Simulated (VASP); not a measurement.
# Li6SiS2N2 in VASP: further runs

Li6SiS2N2 is run at these levels: PBE+D3(BJ); tasks: molecular dynamics.

All numbers are computed with VASP 6.6.1; they aren't measurements. Logs are shortened: lines on timing, memory, paths and dates and some standing lists are left out, and cuts for length are marked.

## 1. The cell of the first run

The cell holds a disordered packing, 22 atoms: a = 7.061 Å, b = 6.830 Å, c = 7.078 Å, α = 93.42°, β = 90.26°, γ = 86.20°.

## 2. Molecular dynamics, PBE+D3(BJ)

INCAR reads:

```
SYSTEM = Li6SiS2N2
ALGO = Normal
EDIFF = 1E-5
ENCUT = 550
GGA = PE
GGA_COMPAT = .False.
IBRION = 0
ISIF = 2
ISMEAR = -1
ISYM = -1
IVDW = 12
LANGEVIN_GAMMA = 30 30 30 30
LASPH = .True.
LCHARG = .False.
LREAL = Auto
LWAVE = .False.
MAXMIX = 40
MDALGO = 3
NELM = 120
NELMIN = 4
NSW = 40
POTIM = 1.5
PREC = Normal
RANDOM_SEED = 10864 0 0
SIGMA = 0.062
TEBEG = 720.0
TEEND = 720.0
```

KPOINTS reads:

```
explicit points
1
Reciprocal
  0.25000000   0.25000000   0.25000000 1
```

POSCAR reads:

```
Li6SiS2N2
1.0
    7.0575940000      0.2300220000     -0.0127870000
    0.2300220000      6.8226690000     -0.2070970000
   -0.0127870000     -0.2070970000      7.0752940000
Si S Li N
2 4 12 4
Direct
    0.4771160663      0.0324094468      0.7382549516
    0.0678506499      0.6947558236      0.1271292300
    0.0030749450      0.3798127589      0.0964193999
    0.8500230291      0.8320463804      0.3352123298
    0.8781708593      0.7549153901      0.8428317567
    0.3489593119      0.5260883341      0.4430412225
    0.7002992251      0.4739950138      0.8095855485
    0.0934374627      0.3679209781      0.7275167995
    0.5434829018      0.8691668767      0.1111880875
    0.0904853594      0.2295942550      0.4463910557
    0.7754872624      0.1555238271      0.3189540378
    0.4528213540      0.5168023728      0.1709805910
    0.0546951428      0.7291885222      0.5315255896
    0.5514821004      0.2869469403      0.5735333639
    0.7946164801      0.1242815532      0.8356082924
    0.1096512034      0.0232444904      0.9526605025
    0.6988888486      0.5820611362      0.4843975513
    0.3946384132      0.8365238911      0.3518271903
    0.3010086137      0.0995959092      0.6086406235
    0.8321784598      0.3074171482      0.5729688997
    0.7727887210      0.3818699337      0.0637552663
    0.2753731239      0.8084547651      0.1414883653
```

Potentials or basis: VASP PAW PBE potentials, release 64 (Si, S, Li_sv, N).

On the command line:

```bash
> cat potpaw_PBE.64/Si/POTCAR potpaw_PBE.64/S/POTCAR potpaw_PBE.64/Li_sv/POTCAR potpaw_PBE.64/N/POTCAR > POTCAR
> mpirun -np 1 vasp_std > vasp.out
```

OUTCAR:

```text
SYSTEM = Li6SiS2N2
   EDIFF = 1E-5
   ENCUT = 550
   GGA = PE
   IBRION = 0
   ISIF = 2
   ISMEAR = -1
   ISYM = -1
   IVDW = 12
   LASPH = .True.
   LREAL = Auto
   NELM = 120
   NELMIN = 4
   NSW = 40
   POTIM = 1.5
   PREC = Normal
   TEBEG = 720.0
 IVDW          = 12

 ion  position               nearest neighbor table
   1  0.477  0.032  0.738-  19 1.60  14 2.24  15 2.45
   2  0.068  0.695  0.127-  22 1.70   3 2.23   4 2.25   5 2.45  16 2.66  13 2.86
   3  0.003  0.380  0.096-  21 1.64   2 2.23  16 2.65   8 2.69
   4  0.850  0.832  0.335-  13 2.12  11 2.25   2 2.25  17 2.37   9 2.68
   5  0.878  0.755  0.843-   7 2.36   2 2.45  13 2.53  15 2.56  16 2.62
   6  0.349  0.526  0.443-  12 2.06  18 2.30  14 2.33  13 2.48  17 2.54
   7  0.700  0.474  0.810-  21 1.99  20 2.15  14 2.33   5 2.36  15 2.45  17 2.46
   8  0.093  0.368  0.728-  10 2.15  20 2.19   3 2.69
   9  0.543  0.869  0.111-  22 1.98  18 2.04  12 2.59   4 2.68
  10  0.090  0.230  0.446-  20 2.06  19 2.06   8 2.15  11 2.47
  11  0.775  0.156  0.319-  20 2.07   4 2.25  10 2.47  14 2.49
  12  0.453  0.517  0.171-   6 2.06  18 2.48   9 2.59
  13  0.055  0.729  0.532-   4 2.12   6 2.48   5 2.53   2 2.86
  14  0.551  0.287  0.574-  20 2.00   1 2.24   6 2.33   7 2.33  17 2.45  11 2.49
  15  0.795  0.124  0.836-  16 2.44   1 2.45   7 2.45   5 2.56
  16  0.110  0.023  0.953-  15 2.44   5 2.62   3 2.65   2 2.66
  17  0.699  0.582  0.484-  20 2.17   4 2.37  14 2.45   7 2.46   6 2.54
  18  0.395  0.837  0.352-  22 1.71   9 2.04   6 2.30  12 2.48
  19  0.301  0.100  0.609-   1 1.60  10 2.06
  20  0.832  0.307  0.573-  14 2.00  10 2.06  11 2.07   7 2.15  17 2.17   8 2.19
  21  0.773  0.382  0.064-   3 1.64   7 1.99
  22  0.275  0.808  0.141-   2 1.70  18 1.71   9 1.98

IMPORTANT INFORMATION: All symmetrisations will be switched off!
NOSYMM: (Re-)initialisation of all symmetry stuff for point group C_1.

----------------------------------------------------------------------------------------

                                     Primitive cell

  volume of cell :     340.0100

  direct lattice vectors                    reciprocal lattice vectors
     7.057594000  0.230022000 -0.012787000     0.141847308 -0.004778757  0.000116481
     0.230022000  6.822669000 -0.207097000    -0.004778757  0.146861540  0.004290066
    -0.012787000 -0.207097000  7.075294000     0.000116481  0.004290066  0.141462666

  length of vectors
     7.061353036  6.829686052  7.078335812     0.141927830  0.147001882  0.141527750

  position of ions in fractional coordinates (direct lattice)
     0.477116066  0.032409447  0.738254952
     0.067850650  0.694755824  0.127129230
     0.003074945  0.379812759  0.096419400
     0.850023029  0.832046380  0.335212330
     0.878170859  0.754915390  0.842831757
     0.348959312  0.526088334  0.443041222
[... 14 lines left out ...]
     0.772788721  0.381869934  0.063755266
     0.275373124  0.808454765  0.141488365

  ion indices of the primitive-cell ions
   primitive index   ion index
                 1           1
[... 54 lines left out ...]
   NSW    =     40    number of steps for IOM
   IBRION =      0    ionic relax: 0-MD 1-quasi-New 2-CG
   NFREE  =      0    steps in history (QN), initial steepest desc. (CG)
   ISIF   =      2    stress and relaxation
   ISYM   =     -1    0-nonsym 1-usesym 2-fastsym
   POTIM  = 1.5000    time-step for ionic-motion
   TEBEG  =  720.0;   TEEND  = 720.0 temperature during run
   PSTRESS=    0.0 pullay stress
   NELECT =      88.0000    total number of electrons
   NUPDOWN=      -1.0000    fix difference up-down
   EMIN   =  10.00;   EMAX   =-10.00  energy-range for DOS
   EFERMI =   0.00;   METHOD = LEGACY
   ISMEAR =    -1;   SIGMA  =   0.06  broadening in eV -4-tet -1-fermi 0-gaus
   EFERMI_NEDOS =   21; number of points for ismear=-14 and -15
   IALGO  =     38    algorithm
   IMIX   =      4    mixing-type and parameters
     AMIX     =   0.40;   BMIX     =  1.00
     AMIX_MAG =   1.60;   BMIX_MAG =  1.00
  volume/ion in A,a.u.               =      15.45       104.30
  Fermi-wavevector in a.u.,A,eV,Ry     =   1.043290  1.971533 14.809324  1.088455
  Thomas-Fermi vector in A             =   2.177993
   LORBIT       =      0    0 simple, 1 ext, 2 COOP (PROOUT), +10 PAW based schemes
   GGA     = PE    functional components
   LHFCALC =     F    Hartree Fock is set to
   AEXX    =    0.0000 exact exchange contribution
   IVDW    =    12    specifies the selected vdW correction
   LEPSILON=     F    determine dielectric tensor
   LRPA    =     F    only Hartree local field effects (RPA)
 molecular dynamics for ions
 non-spin polarized calculation
  energy-cutoff  :      550.00
  volume of cell :      340.01
 maximum number of plane-waves:      9960
   NGX = 27   NGY = 27   NGZ = 27

--------------------------------------- Ionic step        1  -------------------------------------------

 number of electron      87.9999982 magnetization

 Free energy of the ion-electron system (eV)
  ---------------------------------------------------
  ext. energy  EPLUGINS =         0.00000000
  ---------------------------------------------------
  free energy    TOTEN  =       -92.71152209 eV

  energy without entropy =      -92.70931355  energy(sigma->0) =      -92.71041782

------------------------ aborting loop because EDIFF is reached ----------------------------------------

 Edisp (eV)   -4.71998

 E8    (eV) :    -1.8266
[... 191 lines left out ...]
  ENERGY OF THE ELECTRON-ION-THERMOSTAT SYSTEM (eV)
  ---------------------------------------------------
% ion-electron   TOTEN  =       -97.646301  see above
  kinetic energy EKIN   =         2.144977
  kin. lattice  EKIN_LAT=         0.000000  (temperature  754.28 K)
  nose potential ES     =         0.000000
  nose kinetic   EPS    =         0.000000
  ---------------------------------------------------
  total energy   ETOTAL =       -95.501324 eV

[... ionic steps 4 to 37 ...]

--------------------------------------- Ionic step       38  -------------------------------------------

 number of electron      88.0000008 magnetization

------------------------ aborting loop because EDIFF is reached ----------------------------------------
[... 135 lines left out ...]
--------------------------------------- Ionic step       40  -------------------------------------------

 number of electron      88.0000032 magnetization

 Free energy of the ion-electron system (eV)
  ---------------------------------------------------
  ext. energy  EPLUGINS =         0.00000000
  ---------------------------------------------------
  free energy    TOTEN  =       -94.32299216 eV

  energy without entropy =      -94.32205149  energy(sigma->0) =      -94.32252182

 E-fermi :   2.8577     XC(G=0):  -8.3399

 val. band max:        2.3762880799   @ k =   0.2500   0.2500   0.2500
 cond. band min:       3.3380732705   @ k =   0.2500   0.2500   0.2500
 fundamental gap:      0.9617851906
 Fermi energy:         2.8576995027

 k-point     1 :       0.2500    0.2500    0.2500
  band No.  band energies     occupation
      1     -43.9438      2.00000
      2     -43.8986      2.00000
      3     -43.7262      2.00000
      4     -43.4153      2.00000
      5     -43.3129      2.00000
      6     -43.1829      2.00000
[... 107 lines left out ...]
  ENERGY OF THE ELECTRON-ION-THERMOSTAT SYSTEM (eV)
  ---------------------------------------------------
% ion-electron   TOTEN  =       -99.047664  see above
  kinetic energy EKIN   =         3.009295
  kin. lattice  EKIN_LAT=         0.000000  (temperature 1058.22 K)
  nose potential ES     =         0.000000
  nose kinetic   EPS    =         0.000000
  ---------------------------------------------------
  total energy   ETOTAL =       -96.038369 eV
```

OSZICAR:

```text
N       E                     dE             d eps       ncg     rms          rms(c)
DAV:   1     0.745345636382E+03    0.74535E+03   -0.38106E+04   112   0.164E+03
DAV:   2     0.182349670143E+02   -0.72711E+03   -0.68736E+03   128   0.412E+02
[... 340 lines left out ...]
DAV:   3    -0.943231400433E+02   -0.39316E-02   -0.47444E-02   216   0.867E-01    0.188E-01
DAV:   4    -0.943230638615E+02    0.76182E-04   -0.94020E-04   144   0.141E-01    0.104E-01
DAV:   5    -0.943229994036E+02    0.64458E-04   -0.36192E-04   160   0.723E-02    0.515E-02
DAV:   6    -0.943229919793E+02    0.74243E-05   -0.12049E-04   144   0.407E-02    0.387E-02
DAV:   7    -0.943229921559E+02   -0.17663E-06   -0.14700E-05    88   0.180E-02
     40 T=  1058. E= -.96038369E+02 F= -.99047664E+02 E0= -.99047194E+02  EK= 0.30093E+01 SP= 0.00E+00 SK= 0.00E+00
```

CONTCAR:

```text
Li6SiS2N2
   1.00000000000000
     7.0575939999999999    0.2300220000000000   -0.0127870000000000
     0.2300220000000000    6.8226690000000003   -0.2070970000000000
    -0.0127870000000000   -0.2070970000000000    7.0752940000000004
  Si              S               Li              N
     2     4    12     4
Direct
     0.5029306803730597    0.0565307063493987    0.7286176036917469
     0.0441633962638031    0.7088377259512266    0.1054746621539660
    -0.0081820576925123    0.3616197833190931    0.0926198886409998
     0.8395176696600450    0.8605616488087016    0.3000433938923791
     0.8867898156852841    0.7614934341658324    0.8442547213462087
     0.3208857073579008    0.5601142584373296    0.4765781205879756
[... 14 lines left out ...]
     0.7691872807882989    0.2958907799457369    0.0402755733707397
     0.2681373769470309    0.7897409833775096    0.0899168605048825

  0.64591015E-02  0.54738569E-02  0.29632386E-02
  0.92229524E-02 -0.26976752E-03 -0.63257681E-02
  0.11966355E-02  0.34994514E-02 -0.72056242E-02
 -0.45680016E-02 -0.54554904E-02  0.56311872E-02
  0.38668168E-03  0.89019500E-02  0.31630040E-02
  0.28290506E-02  0.45104909E-03  0.73037662E-02
[... 14 lines left out ...]
 -0.10306424E-01 -0.37356308E-02 -0.31541274E-02
  0.17114935E-03 -0.55243681E-02 -0.33421389E-02

           1
   1.50000000000000
  0.10000000E+01  0.00000000E+00  0.00000000E+00  0.00000000E+00
  0.50426627E+00  0.57709324E-01  0.72928274E+00
  0.46126601E-01  0.70867148E+00  0.10413225E+00
  0.99204621E+00  0.36233574E+00  0.91113627E-01
  0.83858582E+00  0.85942883E+00  0.30120239E+00
  0.88680883E+00  0.76347205E+00  0.84498324E+00
  0.32148569E+00  0.56024034E+00  0.47813133E+00
[... 58 lines left out ...]
  0.00000000E+00  0.00000000E+00  0.00000000E+00
  0.00000000E+00  0.00000000E+00  0.00000000E+00
```

Run time: 5.3 min. Hardware: 1 thread of AMD EPYC 9R45 (Zen 5), shared host; peak memory 0.3 GiB.

Results:

| Item | Value |
| --- | --- |
| Dispersion energy per atom | -0.215 eV |

The path:
| step | potential energy change (eV) | largest force (eV/Å) | pressure (GPa) | volume (Å³) | temperature (K) |
| --- | --- | --- | --- | --- | --- |
| 1 | 0.0000 | 2.7360 | -2.72 | 340.01 | 713 |
| 2 | -0.1082 | 2.9188 | -2.88 | 340.01 | 713 |
| 3 | -0.2148 | 2.8736 | -3.13 | 340.01 | 754 |
| 4 | -0.3404 | 2.7777 | -3.39 | 340.01 | 837 |
| 5 | -0.4299 | 2.6918 | -3.55 | 340.01 | 853 |
| 6 | -0.4844 | 2.5899 | -3.64 | 340.01 | 873 |
| 7 | -0.5379 | 2.6001 | -3.63 | 340.01 | 859 |
| 8 | -0.5807 | 2.7117 | -3.64 | 340.01 | 813 |
| 9 | -0.6250 | 2.9255 | -3.59 | 340.01 | 786 |
| 10 | -0.7026 | 2.9747 | -3.62 | 340.01 | 773 |
| 11 | -0.8069 | 2.8106 | -3.75 | 340.01 | 793 |
| 12 | -0.9257 | 2.5738 | -3.92 | 340.01 | 853 |
| 13 | -1.0445 | 2.2445 | -4.00 | 340.01 | 942 |
| 14 | -1.1189 | 2.0415 | -4.08 | 340.01 | 956 |
| 15 | -1.1738 | 2.0198 | -4.12 | 340.01 | 943 |
| 16 | -1.2078 | 2.0746 | -4.08 | 340.01 | 961 |
| 17 | -1.2322 | 2.1459 | -4.06 | 340.01 | 946 |
| 18 | -1.2203 | 2.2094 | -3.94 | 340.01 | 872 |
| 19 | -1.2341 | 2.1522 | -3.87 | 340.01 | 826 |
| 20 | -1.2364 | 2.4105 | -3.79 | 340.01 | 872 |
| 21 | -1.2451 | 2.6033 | -3.75 | 340.01 | 890 |
| 22 | -1.2646 | 2.6396 | -3.68 | 340.01 | 827 |
| 23 | -1.2972 | 2.5027 | -3.76 | 340.01 | 829 |
| 24 | -1.3305 | 2.0726 | -3.83 | 340.01 | 890 |
| 25 | -1.3262 | 1.6517 | -3.87 | 340.01 | 888 |
| 26 | -1.3062 | 1.5870 | -3.89 | 340.01 | 853 |
| 27 | -1.2761 | 1.9849 | -3.83 | 340.01 | 854 |
| 28 | -1.2368 | 2.3939 | -3.82 | 340.01 | 852 |
| 29 | -1.2281 | 2.7224 | -3.77 | 340.01 | 863 |
| 30 | -1.2311 | 3.0015 | -3.72 | 340.01 | 870 |
| 31 | -1.2470 | 3.2234 | -3.72 | 340.01 | 866 |
| 32 | -1.2595 | 3.4693 | -3.67 | 340.01 | 804 |
| 33 | -1.2859 | 3.5408 | -3.64 | 340.01 | 729 |
| 34 | -1.3361 | 3.5270 | -3.61 | 340.01 | 731 |
| 35 | -1.3835 | 3.3474 | -3.65 | 340.01 | 756 |
| 36 | -1.4450 | 3.0562 | -3.69 | 340.01 | 846 |
| 37 | -1.5197 | 2.6888 | -3.79 | 340.01 | 963 |
| 38 | -1.5813 | 2.2899 | -3.90 | 340.01 | 1025 |
| 39 | -1.6119 | 1.9394 | -4.00 | 340.01 | 1056 |
| 40 | -1.6162 | 1.8958 | -4.06 | 340.01 | 1058 |

Caveat: the cutoff is under 1.25 times the usual one of these potentials, so pressure, stress and relaxed cells hold a basis-set (Pulay) error.

## 3. Molecular dynamics, PBE+D3(BJ)

INCAR reads:

```
SYSTEM = Li6SiS2N2
PREC     = Normal         ! precision mode
ENCUT    = 550            ! plane-wave cutoff, eV
EDIFF    = 1E-5           ! SCF threshold, eV
ISMEAR   = -1             ! smearing method
SIGMA    = 0.05           ! smearing width, eV
LREAL    = Auto         
LASPH    = .True.         ! aspherical terms in the spheres
NELM     = 120            ! most SCF steps
ALGO     = Normal         ! electronic algorithm
ISIF     = 2              ! what is computed and relaxed
LWAVE    = .False.        ! write WAVECAR
LCHARG   = .False.        ! write CHGCAR
GGA      = PE             ! functional
IVDW     = 12             ! dispersion correction
NBANDS   = 61             ! bands
ISYM     = -1           
IBRION   = 0              ! ionic algorithm
NSW      = 40             ! ionic steps
POTIM    = 1.5            ! step
TEBEG    = 300.0        
TEEND    = 300.0        
NELMIN   = 4            
RANDOM_SEED= 10866 0 0    
MDALGO   = 3            
LANGEVIN_GAMMA= 30 30 30 30  
GGA_COMPAT= .False.      
MAXMIX   = 40
```

KPOINTS is that of step 2.

POSCAR reads:

```
Li6SiS2N2
1.0
    7.0575940000      0.2300220000     -0.0127870000
    0.2300220000      6.8226690000     -0.2070970000
   -0.0127870000     -0.2070970000      7.0752940000
Si S Li N
2 4 12 4
Direct
    0.3350226480      0.0752773562      0.8377553509
    0.0830588898      0.6921433151      0.0828802468
    0.9625659005      0.3798620334      0.0405048457
    0.8235996154      0.8269087297      0.2704766207
    0.9528816382      0.8187237012      0.8388299098
    0.3463016649      0.4438211456      0.5287713208
    0.6104014212      0.4107802527      0.7051212666
    0.9784089172      0.4922791737      0.6943562309
    0.6037139209      0.7269398437      0.0260151648
    0.1171609391      0.1849218077      0.5332405783
    0.7976347027      0.1612453451      0.2180767760
    0.4421399798      0.3984578207      0.1171005735
    0.8266277972      0.9240484208      0.5484027561
    0.5445227716      0.1370906995      0.5427935848
    0.8338211152      0.1703604030      0.8076135027
    0.2874419907      0.6836149871      0.7710085487
    0.8073685514      0.4390430463      0.3546333363
    0.3644886457      0.7569068422      0.3768771137
    0.3797981673      0.9390143899      0.6455605867
    0.8099924210      0.2319387664      0.5411200595
    0.7347425225      0.3400106432      0.0305593401
    0.3209336804      0.6655357490      0.1080738895
```

Potentials or basis: VASP PAW PBE potentials, release 64 (Si, S, Li_sv, N).

On the command line:

```bash
> cat potpaw_PBE.64/Si/POTCAR potpaw_PBE.64/S/POTCAR potpaw_PBE.64/Li_sv/POTCAR potpaw_PBE.64/N/POTCAR > POTCAR
> mpirun -np 1 vasp_std > vasp.out
```

It took 5 min on 1 thread of AMD EPYC 9R45 (Zen 5), shared host; peak memory 0.3 GiB.

It converged, with:

| Item | Value |
| --- | --- |
| Dispersion energy per atom | -0.214 eV |

Step by step:
| step | potential energy change (eV) | largest force (eV/Å) | pressure (GPa) | volume (Å³) | temperature (K) |
| --- | --- | --- | --- | --- | --- |
| 1 | 0.0000 | 2.2647 | -3.21 | 340.01 | 279 |
| 2 | -0.0138 | 2.2449 | -3.32 | 340.01 | 268 |
| 3 | -0.0531 | 2.2160 | -3.45 | 340.01 | 296 |
| 4 | -0.0993 | 2.1795 | -3.62 | 340.01 | 309 |
| 5 | -0.1628 | 2.1135 | -3.83 | 340.01 | 311 |
| 6 | -0.2179 | 1.9913 | -3.95 | 340.01 | 318 |
| 7 | -0.2822 | 1.8595 | -4.09 | 340.01 | 343 |
| 8 | -0.3328 | 1.7558 | -4.20 | 340.01 | 368 |
| 9 | -0.3704 | 1.7142 | -4.19 | 340.01 | 383 |
| 10 | -0.3922 | 1.6565 | -4.22 | 340.01 | 373 |
| 11 | -0.4010 | 1.5983 | -4.22 | 340.01 | 359 |
| 12 | -0.4097 | 1.5701 | -4.16 | 340.01 | 359 |
| 13 | -0.4007 | 1.6348 | -4.05 | 340.01 | 349 |
| 14 | -0.3859 | 1.8930 | -4.00 | 340.01 | 333 |
| 15 | -0.3863 | 2.1097 | -3.88 | 340.01 | 323 |
| 16 | -0.4018 | 2.2337 | -3.79 | 340.01 | 340 |
| 17 | -0.4231 | 2.2111 | -3.71 | 340.01 | 336 |
| 18 | -0.4619 | 2.0188 | -3.74 | 340.01 | 330 |
| 19 | -0.5211 | 1.7678 | -3.81 | 340.01 | 365 |
| 20 | -0.5923 | 1.5524 | -3.94 | 340.01 | 410 |
| 21 | -0.6495 | 1.5343 | -4.02 | 340.01 | 426 |
| 22 | -0.6906 | 1.6571 | -4.14 | 340.01 | 428 |
| 23 | -0.7158 | 1.8500 | -4.24 | 340.01 | 407 |
| 24 | -0.7388 | 1.9534 | -4.36 | 340.01 | 386 |
| 25 | -0.7658 | 2.0353 | -4.53 | 340.01 | 399 |
| 26 | -0.7828 | 2.0681 | -4.63 | 340.01 | 397 |
| 27 | -0.7929 | 1.9927 | -4.65 | 340.01 | 393 |
| 28 | -0.7965 | 1.8916 | -4.66 | 340.01 | 390 |
| 29 | -0.7898 | 1.7173 | -4.57 | 340.01 | 387 |
| 30 | -0.7748 | 1.4090 | -4.45 | 340.01 | 411 |
| 31 | -0.7545 | 1.0976 | -4.32 | 340.01 | 432 |
| 32 | -0.7226 | 1.0268 | -4.14 | 340.01 | 424 |
| 33 | -0.6739 | 1.0957 | -4.02 | 340.01 | 409 |
| 34 | -0.6169 | 1.1702 | -3.90 | 340.01 | 381 |
| 35 | -0.5710 | 1.2279 | -3.78 | 340.01 | 359 |
| 36 | -0.5328 | 1.2546 | -3.71 | 340.01 | 369 |
| 37 | -0.4913 | 1.3167 | -3.64 | 340.01 | 360 |
| 38 | -0.4648 | 1.3304 | -3.62 | 340.01 | 327 |
| 39 | -0.4445 | 1.3407 | -3.67 | 340.01 | 307 |
| 40 | -0.4202 | 1.3912 | -3.64 | 340.01 | 295 |

Caveat: the cutoff is under 1.25 times the usual one of these potentials, so pressure, stress and relaxed cells hold a basis-set (Pulay) error.
